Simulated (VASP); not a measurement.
Energy against volume of Mg2Sn (antifluorite). Level of theory: PW91 GGA, VASP's PBE PAW potentials (set 64) (plane waves; VASP). Run with 520 eV cut-off, 8×8×8 Γ-centred mesh, first-order Methfessel-Paxton smearing of 0.10 eV, potentials Mg Sn_d.

```tsv
V (Å³/atom)	E (eV/atom)
25.474	-2.49336
26.262	-2.49648
27.050	-2.49345
27.838	-2.48522
```

Task: Fit these four points and predict the energy of the run at 24.686 Å³/atom.

Result: A cubic in V^(−2/3), the third-order Birch-Murnaghan form, passes through the four points with V0 = 26.25 Å³/atom and B0 = 42 GPa, and gives -2.4830 eV/atom there. The run gave -2.4831 eV/atom, -0.1 meV/atom from the fit; all five points give B0 = 42 GPa.

The compound is Mg2Sn in the antifluorite structure. It was relaxed first.
